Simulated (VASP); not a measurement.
Computed with r2SCAN meta-GGA, VASP's PBE PAW potentials (set 64) (plane waves; VASP).

Input for VASP

### KPOINTS
```
Automatic mesh
0
Gamma
6 6 6
0 0 0
```

**INCAR**
```
ISMEAR=0
LASPH=.TRUE.   # aspherical one-centre terms
PREC=Accurate
ISIF=3   # ions, shape and volume
SYSTEM=Mg2Si
LCHARG=.FALSE.
NELM=100   # most electronic steps
LMIXTAU=.TRUE.
LWAVE=.FALSE.
ALGO=Normal   # blocked Davidson
NSW=40   # most ionic steps
METAGGA=R2SCAN
EDIFF=1E-7   # SCF stop (eV)
IBRION=2   # conjugate gradients
ENCUT=480   # plane-wave cut-off (eV)
SIGMA=0.05
EDIFFG=-0.01
PSTRESS=300
LREAL=.FALSE.   # projection in real space or not
```

POSCAR:
```
Mg2Si
1
    0.0000000000     2.8736116783     2.8736116783
    2.8736116783     0.0000000000     2.8736116783
    2.8736116783     2.8736116783     0.0000000000
Mg Si
2 1
Direct
  0.2500000000   0.2500000000   0.2500000000
  0.7500000000   0.7500000000   0.7500000000
  0.0000000000   0.0000000000   0.0000000000
```

POTCAR, in this order: Mg Si (PBE.64 set). Program: vasp_std.

Q: What will the output report for the number of irreducible k-points (NKPTS), number of bands (NBANDS), largest plane-wave count, number of space-group operations, FFT grid (NGX, NGY, NGZ)?

A: 
```
Property                                       Value
--------------------------------------  ------------
number of irreducible k-points (NKPTS)            16
number of bands (NBANDS)                           8
largest plane-wave count                        1158
number of space-group operations                  48
FFT grid (NGX, NGY, NGZ)                30 × 30 × 30
```

The compound is Mg2Si in the antifluorite structure. It was relaxed first under an external pressure of 30 GPa.
